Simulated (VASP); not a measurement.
# Ag5PS3Cl2 (a cell with a defect) in VASP: notebook, part 2 of 2

VASP 6.6.1. The steps go on from the part before.

**5. Single point, PBE**

INCAR reads:

```
SYSTEM = Ag5PS3Cl2
PREC     = Accurate       ! precision mode
ENCUT    = 520            ! plane-wave cutoff, eV
EDIFF    = 1E-7           ! SCF threshold, eV
ISMEAR   = 0              ! smearing method
SIGMA    = 0.05           ! smearing width, eV
LREAL    = .FALSE.        ! projectors in reciprocal space
LASPH    = .TRUE.         ! aspherical terms in the spheres
NELM     = 100            ! most SCF steps
ALGO     = Fast           ! electronic algorithm
ISIF     = 2              ! what is computed and relaxed
LWAVE    = .FALSE.        ! write WAVECAR
LCHARG   = .FALSE.        ! write CHGCAR
GGA      = PE             ! functional
NBANDS   = 57             ! bands
```

KPOINTS reads:

```
regular mesh
0
G
  3 3 3
  0 0 0
```

POSCAR reads:

```
Ag5PS3Cl2
1.0
   -7.5616300000     -0.0720230000      0.0149370000
   -0.0126170000     -0.0012130000      6.3652760000
    0.0478520000      5.6614480000      3.1815580000
Cl Ag S P
2 5 3 1
Direct
    0.4900380000      0.3081140000      0.6102790000
    0.4771710000      0.9573580000      0.3529040000
    0.7773190000      0.6839660000      0.4000200000
    0.2207740000      0.0554070000      0.6260800000
    0.2120360000      0.7083280000      0.3799990000
    0.7918370000      0.0773410000      0.6043900000
    0.5198820000      0.3732330000      0.0144070000
    0.9892140000      0.1178540000      0.2996330000
    0.8162060000      0.6682570000      0.9654800000
    0.2345940000      0.6394120000      0.0268950000
    0.9955830000      0.4512220000      0.0097270000
```

Potentials or basis: VASP PAW PBE potentials, release 64 (Cl, Ag, S, P).

The run is started by

```bash
> cat potpaw_PBE.64/Cl/POTCAR potpaw_PBE.64/Ag/POTCAR potpaw_PBE.64/S/POTCAR potpaw_PBE.64/P/POTCAR > POTCAR
> mpirun -np 1 vasp_std > vasp.out
```

OUTCAR:

```text
SYSTEM = Ag5PS3Cl2
   PREC = Accurate
   ENCUT = 520
   EDIFF = 1E-7
   ISMEAR = 0
   LREAL = .FALSE.
   LASPH = .TRUE.
   NELM = 100
   ISIF = 2
   GGA = PE

 ion  position               nearest neighbor table
   1  0.490  0.308  0.610-   4 2.57   6 2.72   7 2.86   3 3.04   5 3.05
   2  0.477  0.957  0.353-   7 2.50   5 2.52   3 2.77   4 2.91
   3  0.777  0.684  0.400-   2 2.77   9 2.89   8 2.99   1 3.04   5 3.29   6 3.36   6 3.41
   4  0.221  0.055  0.626-   1 2.57   8 2.60  10 2.65   2 2.91   6 3.24   5 3.30
   5  0.212  0.708  0.380-   2 2.52  10 2.54   8 2.92   1 3.05   3 3.29   4 3.30
   6  0.792  0.077  0.604-   8 2.41   9 2.51   1 2.72   4 3.24   3 3.36   3 3.41
   7  0.520  0.373  0.014-   2 2.50  10 2.76   9 2.85   1 2.86
   8  0.989  0.118  0.300-  11 2.03   6 2.41   4 2.60   5 2.92   3 2.99
   9  0.816  0.668  0.965-  11 1.85   6 2.51   7 2.85   3 2.89
  10  0.235  0.639  0.027-  11 2.20   5 2.54   4 2.65   7 2.76
  11  0.996  0.451  0.010-   9 1.85   8 2.03  10 2.20

  LATTYP: Found a triclinic cell.
 ALAT       =     6.4965718963
 B/A-ratio  =     0.9797919151
 C/A-ratio  =     1.1639966228
 COS(alpha) =     0.0039591484
 COS(beta)  =     0.0185771834
 COS(gamma) =     0.4902448094

  Lattice vectors:

 A1 = (  -0.0604690000,  -5.6626610000,   3.1837180000)
 A2 = (  -0.0126170000,  -0.0012130000,   6.3652760000)
 A3 = (  -7.5616300000,  -0.0720230000,   0.0149370000)

Analysis of symmetry for initial positions (statically):
=====================================================================
 Subroutine PRICEL returns:
 Original cell was already a primitive cell.

 Routine SETGRP: Setting up the symmetry group for a
 triclinic supercell.

 Subroutine GETGRP returns: Found  1 space group operations
 (whereof  1 operations were pure point group operations)
 out of a pool of  2 trial point group operations.

The static configuration has the point symmetry C_1 .

Analysis of symmetry for dynamics (positions and initial velocities):
=====================================================================
 Subroutine PRICEL returns:
 Original cell was already a primitive cell.

 Routine SETGRP: Setting up the symmetry group for a
 triclinic supercell.

 Subroutine GETGRP returns: Found  1 space group operations
 (whereof  1 operations were pure point group operations)
 out of a pool of  2 trial point group operations.

The dynamic configuration has the point symmetry C_1 .

 Subroutine INISYM returns: Found  1 space group operations
 (whereof  1 operations are pure point group operations),
 and found     1 'primitive' translations

----------------------------------------------------------------------------------------

                                     Primitive cell

  volume of cell :     272.4993

  direct lattice vectors                    reciprocal lattice vectors
    -7.561630000 -0.072023000  0.014937000    -0.132259186  0.001265078 -0.000261918
    -0.012617000 -0.001213000  6.365276000     0.001151234 -0.088288217  0.157087836
     0.047852000  5.661448000  3.181558000    -0.001682309  0.176630435  0.000030325

  length of vectors
     7.561987747  6.365288620  6.494350974     0.132265495  0.180201894  0.176638449

  position of ions in fractional coordinates (direct lattice)
[... 70 lines left out ...]
   total plane-waves  NPLWV = 129024
   dimension x,y,z NGX =    56 NGY =   48 NGZ =   48
   dimension x,y,z NGXF=   112 NGYF=   96 NGZF=   96
   ions per type =               2   5   3   1
   NGX,Y,Z   is equivalent  to a cutoff of  12.31, 12.54, 12.29 a.u.
   NGXF,Y,Z  is equivalent  to a cutoff of  24.62, 25.07, 24.57 a.u.
 SYSTEM =  Ag5PS3Cl2
   PREC   = accura    normal or accurate (medium, high low for compatibility)
   ISTART =      0    job   : 0-new  1-cont  2-samecut
   ICHARG =      2    charge: 1-file 2-atom 10-const
   ISPIN  =      1    spin polarized calculation?
   LNONCOLLINEAR =      F non collinear calculations
   LSORBIT =      F    spin-orbit coupling
   LASPH  =      T    aspherical Exc in radial PAW
   ENCUT  =  520.0 eV  38.22 Ry    6.18 a.u.  14.06 11.84 12.08*2*pi/ulx,y,z
   NELM   =    100;   NELMIN=  2; NELMDL= -5     # of ELM steps
   EDIFF  = 0.1E-06   stopping-criterion for ELM
   LREAL  =      F    real-space projection
   EDIFFG = 0.1E-05   stopping-criterion for IOM
   NSW    =      0    number of steps for IOM
   IBRION =     -1    ionic relax: 0-MD 1-quasi-New 2-CG
   NFREE  =      0    steps in history (QN), initial steepest desc. (CG)
   ISIF   =      2    stress and relaxation
   ISYM   =      2    0-nonsym 1-usesym 2-fastsym
   POTIM  = 0.5000    time-step for ionic-motion
   TEBEG  =    0.0;   TEEND  =   0.0 temperature during run
   PSTRESS=    0.0 pullay stress
   NELECT =      92.0000    total number of electrons
   NUPDOWN=      -1.0000    fix difference up-down
   EMIN   =  10.00;   EMAX   =-10.00  energy-range for DOS
   EFERMI =   0.00;   METHOD = LEGACY
   ISMEAR =     0;   SIGMA  =   0.05  broadening in eV -4-tet -1-fermi 0-gaus
   EFERMI_NEDOS =   21; number of points for ismear=-14 and -15
   IALGO  =     68    algorithm
   IMIX   =      4    mixing-type and parameters
     AMIX     =   0.40;   BMIX     =  1.00
     AMIX_MAG =   1.60;   BMIX_MAG =  1.00
  volume/ion in A,a.u.               =      24.77       167.17
  Fermi-wavevector in a.u.,A,eV,Ry     =   1.139941  2.154176 17.680295  1.299465
  Thomas-Fermi vector in A             =   2.276644
   LORBIT       =      0    0 simple, 1 ext, 2 COOP (PROOUT), +10 PAW based schemes
   GGA     = PE    functional components
   LHFCALC =     F    Hartree Fock is set to
   AEXX    =    0.0000 exact exchange contribution
   IVDW    =     0    specifies the selected vdW correction
   LEPSILON=     F    determine dielectric tensor
   LRPA    =     F    only Hartree local field effects (RPA)
 non-spin polarized calculation
 RMM-DIIS sequential band-by-band and
 Gauss-broadening in eV      SIGMA  =   0.05
  energy-cutoff  :      520.00
  volume of cell :      272.50
 maximum number of plane-waves:      7360
   NGX = 29   NGY = 23   NGZ = 25

 number of electron      92.0000000 magnetization

 Free energy of the ion-electron system (eV)
  ---------------------------------------------------
  ext. energy  EPLUGINS =         0.00000000
  ---------------------------------------------------
  free energy    TOTEN  =       -35.55813238 eV

  energy without entropy =      -35.55813238  energy(sigma->0) =      -35.55813238

 E-fermi :   3.4188     XC(G=0):  -9.0299

 val. band max:        3.1411226393   @ k =  -0.3333   0.0000   0.3333
 cond. band min:       4.1789405256   @ k =  -0.0000   0.3333  -0.0000
 fundamental gap:      1.0378178863
 Fermi energy:         3.4187682658

 k-point     1 :       0.0000    0.0000    0.0000
  band No.  band energies     occupation
      1     -12.4119      2.00000
      2     -11.9652      2.00000
      3     -11.6061      2.00000
      4     -10.2306      2.00000
      5      -9.2762      2.00000
      6      -5.5821      2.00000
[... 829 lines left out ...]
     56       8.7986      0.00000
     57       9.1431      0.00000

------------------------ aborting loop because EDIFF is reached ----------------------------------------

  FORCE on cell =-STRESS in cart. coord.  units (eV):
  Direction    XX          YY          ZZ          XY          YZ          ZX
  --------------------------------------------------------------------------------------
  -------------------------------------------------------------------------------------
  Total        2.3753482     -0.2131410      1.9208040     -0.3311712     -1.1826227      4.8130374
  in kB       13.9660127     -1.2531765     11.2934909     -1.9471427     -6.9533063     28.2985637
  external PRESSURE =       8.0021090 kB  Pullay stress =       0.0000000 kB

 VOLUME and BASIS-vectors are now :
 -----------------------------------------------------------------------------
  energy-cutoff  :      520.00
  volume of cell :      272.50
      direct lattice vectors                 reciprocal lattice vectors
    -7.561630000 -0.072023000  0.014937000    -0.132259186  0.001265078 -0.000261918
    -0.012617000 -0.001213000  6.365276000     0.001151234 -0.088288217  0.157087836
     0.047852000  5.661448000  3.181558000    -0.001682309  0.176630435  0.000030325

 POSITION                                       TOTAL-FORCE (eV/Angst)
 -----------------------------------------------------------------------------------
     -3.68017      3.41940      3.91019        -0.515254      0.471252      0.298526
     -3.60338      1.96242      7.22376        -0.629360      0.087463     -0.242363
     -5.86729      2.20788      5.63793        -0.064295     -0.367706     -0.193724
     -1.64015      3.52855      2.34789         0.228904      0.199960     -0.264188
     -1.59409      2.13521      5.72086         0.409866     -0.202853     -0.273930
     -5.95963      3.36460      2.42703         0.356216     -0.015406      0.400280
     -3.93518      0.04367      2.42933         0.126575     -0.302869      0.541903
     -7.46722      1.62497      1.71825        -0.113341      1.081661     -0.299369
     -6.13408      5.40642      7.33756         5.034607      0.752238      3.409290
     -1.78069      0.13459      4.15911         0.252580      0.058899     -0.462460
     -7.53346     -0.01718      2.91797        -5.086498     -1.762639     -2.913963
 -----------------------------------------------------------------------------------
    total drift:                               -0.000299      0.000119     -0.000445

  FREE ENERGIE OF THE ION-ELECTRON SYSTEM (eV)
  ---------------------------------------------------
  free  energy   TOTEN  =       -35.5581323839 eV

  energy  without entropy=      -35.5581323839  energy(sigma->0) =      -35.55813238
```

Wall time 5.3 min (1 thread of Intel Xeon Platinum 8559C (Emerald Rapids), shared host); peak memory 0.43 GiB.

Results:

```
Free energy            : -35.5581 eV
Pressure               : 0.8 GPa
Largest force          : 6.127 eV/Å
Band gap on the k mesh : 1.04 eV, indirect (least direct gap 1.32 eV)
```

Forces in eV/Å, atoms in the order of the input:
```
Cl  -0.515  0.471  0.299
Cl  -0.629  0.087 -0.242
Ag  -0.064 -0.368 -0.194
Ag   0.229  0.200 -0.264
Ag   0.410 -0.203 -0.274
Ag   0.356 -0.015  0.400
Ag   0.127 -0.303  0.542
S   -0.113  1.082 -0.299
S    5.035  0.752  3.409
S    0.253  0.059 -0.462
P   -5.086 -1.763 -2.914
```

Stress tensor (GPa, compression positive):
```
 1.40 -0.19  2.83
-0.19 -0.13 -0.70
 2.83 -0.70  1.13
```
